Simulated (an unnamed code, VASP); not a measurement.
# NiO2 (1T-NiO2 bilayer, AA): VASP beside the unnamed code

Wanted: the spread between two codes on one cell, functional and k mesh. The structure shown is the start of the unnamed-code relaxation below; VASP solves that cell, so the two are compared at the walk's first step.

Method: plane waves, with VASP 6.6.1 beside it; PBE with D3(BJ), in the unnamed code.

## Step 1: Starting point

The cell holds 6 atoms: 4 O and 2 Ni. Cell: a = 2.590 Å, b = 2.590 Å, c = 44.780 Å, α = 90.0°, β = 90.0°, γ = 120.0°. Vacuum lies along c.

## Step 2: unnamed code: relaxation, PBE with D3(BJ)

The unnamed code runs on its default PAW (the set named soft_2) files.

The two programs are compared at the cell with which this relaxation starts, whose forces are those of its first step.

input.yaml reads:

```yaml
crystal:
  lattice:
    - [2.589848, 0.0, 0.0]
    - [-1.294924, 2.2428741599, 0.0]
    - [0.0, 0.0, 44.7796383986]
  atoms:
    - { symbol: O, position: [0.6666666667, 0.3333333333, 0.4231834083] }
    - { symbol: Ni, position: [0.0, 0.0, 0.4454013099] }
    - { symbol: O, position: [0.3333333333, 0.6666666667, 0.4676192115] }
    - { symbol: O, position: [0.6666666667, 0.3333333333, 0.5323807885] }
    - { symbol: Ni, position: [0.0, 0.0, 0.5545986901] }
    - { symbol: O, position: [0.3333333333, 0.6666666667, 0.5768165917] }
  periodic: [true, true, false]
kpoints:
  mp_grid: { grid: [12, 12, 1] }
hamiltonian:
  xc: pbe
  dispersion: d3bj
scf:
  occupations: { method: fermi_dirac, width: 0.05 }
  convergence: { dr2_threshold: 1.0e-09 }
relax:
  f_tol: 0.004
  max_steps: 90
  cell: {}
output:
  write_potential: true
  write_density: true
  volumetric_format: npy
```

Started as:

```
$ dft run input.yaml --threads 4 --pin off --max-ram 12288MiB --backend cpu --events-out ev --progress --plain --runs-dir out
```

Numbers of over 12 decimals in the logs are rounded to 6 here.

The program printed:

```text
Warning: relax.cell: scf.convergence.dr2_threshold = 1e-9 eV is looser than the 2.10583807038e-10 eV advised for a relaxation that steers and ends on the stress (1e-10 eV for each atom of the cell: 6, times the square of relax.cell.stress_2d_tol = 0.05 N/m over 16.9 Å (the atoms' height at the walk's start and 5 Å past either face), 2.962e-2 GPa, over a crystal's default 0.05). What an SCF threshold leaves in a stress goes as its square root, and in the free energy as the threshold itself, and one threshold admits the most on a small cell: [figures from the program's tests cut] Set scf.convergence.dr2_threshold to 2.10583807038e-10 eV or tighter. [rest of the remark cut]
Engine: dft, x86_64-unknown-linux-gnu
Pseudopotentials: kind: paw
Pseudopotential: O, paw, valence charge 6, recommended cutoff 420 eV (normal), O.paw
Pseudopotential: Ni, paw, valence charge 18, recommended cutoff 420 eV (normal), Ni.paw
Functional definition: PBE
  parameter kappa = 0.804
  parameter beta = 0.066725
  exchange = pbe_x(kappa = kappa, mu = beta*pi^2/3)
  correlation = pbe_c(beta = beta)
Crystal: 6 atoms, lattice volume = 260.112 Å³
Basis set: ecut = 420 eV, 5207 PW (Γ), exchange–correlation on 36×36×600 points (8 copies of the dense FFT grid, shifted against one another)
Bands: 36, of which v1, the nominal top of the filled ones, is band 30 counted from 1 (29 counted from 0)
Symmetry: 12 space group operations
Space group: P-3m1 (ITA 164), of the structure as read, at distance tolerance 6.4e-5 Å
k-points: 19 of 144
Non-local potential: O, projectors of the file, l = 0: 2, l = 1: 2, l = 2: 1
Non-local potential: Ni, projectors of the file, l = 0: 3, l = 1: 2, l = 2: 3, l = 3: 1
PAW form: soft (Blöchl's): semilocal exchange-correlation on the pseudo side does not see the compensation charge
PAW one-centre angular grid: O, 110 points (default); XC on 64 Gauss nodes
PAW one-centre angular grid: Ni, 590 points (default); XC on 64 Gauss nodes
Initial density: superposition of atomic densities (neutral atoms: chi_scale 0, normalization atom), corrected by the library's trained network
Initial wavefunctions: pseudopotential atomic-orbital guess
Functional: x = pbe(κ = 0.804, μ = 0.219515), c = pbe(β = 0.066725)
SCF iter   1: F=—  HF=-13943.043499 eV  |F-HF|=—  |Δ(HF+E_count)|=         —  Δρ=6.82e-3  dr2=8.29e-2  ethr=1.77e-3  ⟨swp⟩=15.1  Hψ=4981  notcnv=0
preconditioner: auto → Resta (q_TF=auto, 2.137 Å⁻¹)  ε∞=2.8  [insulator: Δε(μ)=1.622 eV  Ē_g=11.361 eV  σ=0.050 eV  W_gap=1.00  n_scr=30 (ndim 8)  ℏωp=15.3 eV  f_vac=0.785  D(μ)=0.00/eV (n_scr^D=0)  ε∞_Penn≈2.8  vacuum switching on, ρ_ref=9.4e-3 e/Å³]
SCF iter   2: F=—  HF=-13943.071358 eV  |F-HF|=—  |Δ(HF+E_count)|=   2.79e-2  Δρ=1.17e-2  dr2=3.32e-1  ethr=1.38e-4  ⟨swp⟩=4.3  Hψ=1980  notcnv=0  defer=10
SCF iter   3: F=—  HF=-13943.037588 eV  |F-HF|=—  |Δ(HF+E_count)|=   3.38e-2  Δρ=2.43e-3  dr2=2.00e-2  ethr=1.38e-4  ⟨swp⟩=3.5  Hψ=1520  notcnv=0  defer=10
SCF iter   4: F=—  HF=-13943.039687 eV  |F-HF|=—  |Δ(HF+E_count)|=   2.10e-3  Δρ=3.00e-3  dr2=3.35e-2  ethr=3.33e-5  ⟨swp⟩=3.1  Hψ=1263  notcnv=0  defer=10
SCF iter   5: F=—  HF=-13943.036841 eV  |F-HF|=—  |Δ(HF+E_count)|=   2.85e-3  Δρ=4.35e-4  dr2=2.75e-4  ethr=3.33e-5  ⟨swp⟩=2.6  Hψ=925  notcnv=0  defer=10
SCF iter   6: F=—  HF=-13943.037073 eV  |F-HF|=—  |Δ(HF+E_count)|=   2.32e-4  Δρ=4.59e-4  dr2=4.43e-4  ethr=4.58e-7  ⟨swp⟩=4.2  Hψ=1878  notcnv=0  defer=10
SCF iter   7: F=—  HF=-13943.037041 eV  |F-HF|=—  |Δ(HF+E_count)|=   3.25e-5  Δρ=5.26e-5  dr2=1.03e-5  ethr=4.58e-7  ⟨swp⟩=3.1  Hψ=1172  notcnv=0  defer=10
SCF iter   8: F=—  HF=-13943.037069 eV  |F-HF|=—  |Δ(HF+E_count)|=   2.84e-5  Δρ=3.29e-5  dr2=3.47e-6  ethr=1.71e-8  ⟨swp⟩=3.7  Hψ=1604  notcnv=0  defer=10
SCF iter   9: F=—  HF=-13943.036923 eV  |F-HF|=—  |Δ(HF+E_count)|=   1.46e-4  Δρ=8.87e-6  dr2=2.52e-7  ethr=5.79e-9  ⟨swp⟩=1.6  Hψ=861  notcnv=0  defer=10
SCF iter  10: F=—  HF=-13943.036923 eV  |F-HF|=—  |Δ(HF+E_count)|=   1.91e-7  Δρ=1.45e-6  dr2=2.72e-9  ethr=4.20e-10  ⟨swp⟩=3.3  Hψ=1540  notcnv=0  defer=10
SCF iter  11: F=—  HF=-13943.036923 eV  |F-HF|=—  |Δ(HF+E_count)|=   1.78e-9  Δρ=9.55e-7  dr2=1.34e-9  ethr=1.67e-12  ⟨swp⟩=13.9  Hψ=6444  notcnv=0
SCF iter  12: F=-13943.036923 eV  HF=-13943.036923 eV  |F-HF|=1.93e-10  |Δ(HF+E_count)|=  6.29e-10  Δρ=2.90e-7  dr2=1.92e-10  ethr=1.67e-12  ⟨swp⟩=11.2  Hψ=5108  notcnv=0
[...]
SCF iter   6: F=—  HF=-13944.272352 eV  |F-HF|=—  |Δ(HF+E_count)|=  6.57e-10  Δρ=9.84e-7  dr2=5.29e-9  ethr=2.04e-11  ⟨swp⟩=2.7  Hψ=1055  notcnv=0
SCF iter   7: F=-13944.272352 eV  HF=-13944.272352 eV  |F-HF|=6.75e-10  |Δ(HF+E_count)|=  2.49e-10  Δρ=5.28e-7  dr2=7.25e-10  ethr=1.67e-12  ⟨swp⟩=9.8  Hψ=5418  notcnv=0
SCF 13 converged in 7 iterations: F = -13944.272352 eV  dr2 = 7.25e-10
relax step  13: F+E_penalty+E_count = -13944.27235213 eV  Δ(F+E_penalty+E_count) = +1.120e-4 eV  max|allowed force component| = 4.944e-5 eV/Å  Δτ_max = 0.0002 Å  P = +0.001 N/m  Ω = 306.702 Å³  energy of the carried Pulay correction = -1.167e-4 eV  fix = [c, alpha, beta]  reactions: c +0.000 N/m  (7 SCF iters, accepted)
iter 1 solved again at ethr=1.00e-7 eV; its pass at ethr=3.10e-3 eV (dr2=6.01e-5 eV) is discarded
SCF iter   1: F=—  HF=-13944.272530 eV  |F-HF|=—  |Δ(HF+E_count)|=         —  Δρ=1.81e-6  dr2=2.65e-9  ethr=1.00e-7  ⟨swp⟩=6.4  Hψ=7729  notcnv=0
eigensolver tolerance schedule: the retry pair's looser diagonalisation over-reported the residual by 22670.76 of it (diagonalisation noise at 2.74 of the residual, at the tolerance the schedule requests for it); recorded, not acted on — ethr = c·dr2/N_el stays at c = 1.0e-1
preconditioner: auto → Resta (q_TF=auto, 2.079 Å⁻¹)  ε∞=2.8  [insulator: Δε(μ)=1.069 eV  Ē_g=10.349 eV  σ=0.050 eV  W_gap=1.00  n_scr=28 (ndim 8)  ℏωp=14.1 eV  f_vac=0.797  D(μ)=0.00/eV (n_scr^D=0)  ε∞_Penn≈2.8  vacuum switching on, ρ_ref=7.8e-3 e/Å³]
SCF iter   2: F=—  HF=-13944.272446 eV  |F-HF|=—  |Δ(HF+E_count)|=   8.48e-5  Δρ=1.51e-6  dr2=6.00e-9  ethr=4.42e-12  ⟨swp⟩=6.6  Hψ=3123  notcnv=0
SCF iter   3: F=—  HF=-13944.272446 eV  |F-HF|=—  |Δ(HF+E_count)|=  9.46e-11  Δρ=1.21e-6  dr2=4.38e-9  ethr=4.42e-12  ⟨swp⟩=2.6  Hψ=1159  notcnv=0
SCF iter   4: F=-13944.272446 eV  HF=-13944.272446 eV  |F-HF|=7.37e-10  |Δ(HF+E_count)|=  1.46e-10  Δρ=4.71e-7  dr2=3.41e-10  ethr=1.67e-12  ⟨swp⟩=17.1  Hψ=6041  notcnv=0
SCF 14 converged in 4 iterations: F = -13944.272446 eV  dr2 = 3.41e-10
relax step  14: F+E_penalty+E_count = -13944.27244554 eV  Δ(F+E_penalty+E_count) = -9.340e-5 eV  max|allowed force component| = 3.984e-5 eV/Å  Δτ_max = 0.0000 Å  P = +0.002 N/m  Ω = 306.702 Å³  fix = [c, alpha, beta]  reactions: c +0.000 N/m  stress off target by 2.07e-3 N/m on what of the cell is left free  SCF on the basis re-selected at this cell (its energy is not comparable with the rows above)  (4 SCF iters)
basis re-selected at this cell: Δ(F+E_penalty+E_count) = -9.340e-5 eV, ΔP = +0.001 N/m vs the last step (what re-selecting the basis moved, of the pressure what is left beyond the Pulay correction that the steps carried, after the strain that the cell walked since its last selection, with what the two solves' SCF thresholds leave and, on support functions, any second-order correction that the steps lacked; it is no m [...]
WARN: The output density's exchange-correlation potential varies sharply where the density is thin. Do not read a vacuum level from v_tot or v_xc, or from such a field of the output density. On a cell that repeats whose density bears no net charge and no dipole along the vacuum's axis use v_es (v_loc + v_h of the components); under efield.dipole_correction with no amplitude use v_es + v_field, which holds any externa [...]
SCF converged after 4 iterations
Free energy (F): -13944.272446 eV
Harris-Foulkes:  -13944.272446 eV  (|F-HF|=7.37e-10)
Internal energy: -13944.272440 eV  (E = F + TS)
E sigma→0 (E₀):  -13944.272443 eV
Entropy (-TS):   -0.000005 eV (-0.001 meV/atom)
Fermi energy:    -7.419576 eV
--- Per-component energies (eV) ---
  E_band       = -1918.857139
  E_kinetic    = 1246.616564
  E_local      = -415514.098195  (includes V_loc(G=0)·N_el)
  E_nonlocal   = 1444.158183
  E_hartree    = 206323.502722
  E_xc         = -461.873683
  E_vxc        = -591.517922  (∫ρ·V_xc dr)
  E_paw        = -3868.303641  (= ΣΔE_a)
  E_vpaw       = -1151.031806  (= ΣTr[D̂ρ^β])
  E_aug_tail   = 0.009596  (compensation charges beyond the density's cutoff)
  E_ewald      = 196886.494130
  E_disp       = -0.778116  (pairwise vdW)
  E_smearing   = -0.000005  (= −TS)
  E_closure    = 0.000000  (closes the sum)
  Σ components = -13944.272446   (vs F -13944.272446, Δ=0.00e0)
--- Forces (eV/Å), atoms counted from 1 ---
  atom   1  O      0.00000000     0.00000000    -0.00001035
  atom   2  Ni     0.00000000    -0.00000000    -0.00000562
  atom   3  O      0.00000000    -0.00000000     0.00003984
  atom   4  O      0.00000000     0.00000000    -0.00003984
  atom   5  Ni     0.00000000     0.00000000     0.00000562
  atom   6  O      0.00000000    -0.00000000     0.00001035
  max |Σ_I F_I| component: 9.11e-18 eV/Å
--- 2D stress c σ (N/m, compression-positive) ---
        0.002067      -0.000000      -0.000000
        0.000000       0.002067      -0.000000
       -0.000000      -0.000000       0.000000
  P = ½ c Tr σ = 0.0021 N/m
--- Band table (eV; the first three rows and the last of 19) ---
  k-point 0: bands = [... 26 lower, -9.0060, -8.9500, -8.2584, -8.0623, -5.7175, -5.7175, -5.6879, -5.6879, ... 2 higher]
  k-point 1: bands = [... 26 lower, -8.8734, -8.8264, -8.1985, -7.9824, -5.9377, -5.9206, -5.7711, -5.7381, ... 2 higher]
  k-point 2: bands = [... 26 lower, -8.7136, -8.6057, -8.2044, -7.9854, -6.4682, -6.4054, -5.8805, -5.8405, ... 2 higher]
  k-point 18: bands = [... 26 lower, -8.7618, -8.7618, -8.6966, -8.6966, -6.5360, -6.5360, -6.3565, -6.3565, ... 2 higher]
  the weakly bound empty levels are not read free of the cell's end (no_gap_told)
--- Relaxed structure (11 steps of the walk, 11 accepted, 3 SCFs on fresh bases) ---
  F+E_penalty+E_count = -13944.27244554 eV   max|allowed force component| = 3.984e-5 eV/Å   (the final SCF, on the basis selected at the relaxed cell)
  cell:  # Å, volume = 306.7020 Å³
    - [2.812242, 0.0, 0]
    - [-1.406121, 2.435473, 0]
    - [0, 0, 44.7796383986]
  atoms:
    - { symbol: O, position: [0.666667, 0.333333, 0.429056] }
    - { symbol: Ni, position: [6.10924630426922e-18, 0, 0.450175] }
    - { symbol: O, position: [0.333333, 0.666667, 0.471214] }
    - { symbol: O, position: [0.666667, 0.333333, 0.528786] }
    - { symbol: Ni, position: [-6.109246304269219e-18, 0, 0.549825] }
    - { symbol: O, position: [0.333333, 0.666667, 0.570944] }
```

Wall time 29 s (4 threads of Intel Xeon Gold 6455B (Sapphire Rapids), shared host); peak memory 0.83 GiB.

## Step 3: VASP: single point, PBE with D3(BJ), start cell

The same cell, functional, mesh and smearing now go to VASP, with its own data sets.

Lines of VASP's logs that name or quote its potential files are left out.

INCAR reads:

```
SYSTEM = NiO2
PREC = Accurate
ENCUT = 520
EDIFF = 1E-06
NELM = 120
ISMEAR = -1
SIGMA = 0.05
LREAL = .FALSE.
ALGO = Normal
GGA = PE
IVDW = 12
NBANDS = 28
LASPH = .TRUE.
LORBIT = 11
LWAVE = .FALSE.
LCHARG = .FALSE.
ISIF = 2
LDIPOL = .TRUE.
IDIPOL = 3
DIPOL = 0.5 0.5 0.5
LVHAR = .TRUE.
GGA_COMPAT = .FALSE.
EFERMI = MIDGAP
NELMDL = -8
KPAR = 2
```

POSCAR reads:

```
NiO2
1.0
    2.5898480000      0.0000000000      0.0000000000
   -1.2949240000      2.2428740000      0.0000000000
    0.0000000000      0.0000000000     44.7796380000
O Ni
4 2
Direct
    0.6666667410      0.3333334820      0.4231834121
    0.3333332590      0.6666665180      0.4676192112
    0.6666667410      0.3333334820      0.5323807888
    0.3333332590      0.6666665180      0.5768165879
    0.0000000000      0.0000000000      0.4454013228
    0.0000000000      0.0000000000      0.5545986995
```

KPOINTS reads:

```
Automatic mesh
0
Gamma
12 12 1
0 0 0
```

PAW data sets: O and Ni (PBE family, release 64).

Started as:

```
$ mpirun -np 2 vasp_std
```

The program printed:

```text
[banner, memory and clock lines left out]
running    2 mpi-ranks, on    1 nodes
 distrk:  each k-point on    1 cores,    2 groups
 distr:  one band on    1 cores,    1 groups

 POSCAR found type information on POSCAR O Ni
 POSCAR found :  2 types and       6 ions
 LDA part: xc-table for (Slater+PW92), standard interpolation
 POSCAR, INCAR and KPOINTS ok, starting setup
 FFT: planning ... GRIDC
 FFT: planning ... GRID_SOFT
 FFT: planning ... GRID
 WAVECAR not read
 entering main loop
       N       E                     dE             d eps       ncg     rms          rms(c)
DAV:   1     0.460212407493E+03    0.46021E+03   -0.18499E+04  1096   0.132E+03
DAV:   2     0.431532391177E+02   -0.41706E+03   -0.39479E+03  1404   0.334E+02
DAV:   3    -0.446306880508E+02   -0.87784E+02   -0.85902E+02  1284   0.179E+02
DAV:   4    -0.483677423263E+02   -0.37371E+01   -0.36709E+01  1220   0.421E+01
DAV:   5    -0.484772191929E+02   -0.10948E+00   -0.10850E+00  1208   0.693E+00
DAV:   6    -0.484808646724E+02   -0.36455E-02   -0.36418E-02  1312   0.120E+00
DAV:   7    -0.484809749738E+02   -0.11030E-03   -0.11030E-03  1436   0.215E-01
DAV:   8    -0.484809767190E+02   -0.17452E-05   -0.17453E-05  1204   0.232E-02    0.454E+01
DAV:   9    -0.539126538417E+02   -0.54317E+01   -0.12371E+02  1504   0.223E+02    0.610E+01
DAV:  10    -0.354531566372E+02    0.18459E+02   -0.27115E+01  1376   0.113E+02    0.201E+01
DAV:  11    -0.336098151219E+02    0.18433E+01   -0.13533E+01  1584   0.845E+01    0.109E+01
DAV:  12    -0.337795630327E+02   -0.16975E+00   -0.41914E+00  1620   0.384E+01    0.429E+00
DAV:  13    -0.335878243235E+02    0.19174E+00   -0.84490E-01  1396   0.119E+01    0.213E+00
DAV:  14    -0.335630686647E+02    0.24756E-01   -0.10050E-01  1628   0.479E+00    0.191E+00
[...]
DAV:  21    -0.335372947067E+02   -0.10491E-04   -0.14360E-05  1116   0.342E-02    0.962E-03
DAV:  22    -0.335373038089E+02   -0.91022E-05   -0.27948E-06   940   0.112E-02    0.888E-03
DAV:  23    -0.335373174196E+02   -0.13611E-04   -0.12209E-06   784   0.206E-02    0.146E-03
DAV:  24    -0.335373289271E+02   -0.11508E-04   -0.29712E-06  1032   0.941E-03    0.573E-03
DAV:  25    -0.335373337364E+02   -0.48093E-05   -0.31354E-07   716   0.722E-03    0.296E-03
DAV:  26    -0.335373358096E+02   -0.20731E-05   -0.21112E-07   716   0.725E-03    0.247E-03
DAV:  27    -0.335373379782E+02   -0.21686E-05   -0.98933E-08   704   0.643E-03    0.429E-04
DAV:  28    -0.335373386899E+02   -0.71171E-06   -0.11289E-07   716   0.223E-03
   1 F= -.34403382E+02 E0= -.34403382E+02  d E =-.463201E-07
```

[end of part 1 of 2]

[Lines on the potential files, build, host, timing and source positions are cut from VASP's logs without a mark.]

[Logs are printed without paths, hosts, clocks, repeated set-up lines and the standing remarks that a program may print on its own settings, such as how far it seeks lower states.]

[Hosts, paths, dates, database ids (printed as entryN), source tags and the programs' standing remarks are cut or masked in the printed files.]

[VASP runs that did not converge can be left out without a line of their own.]
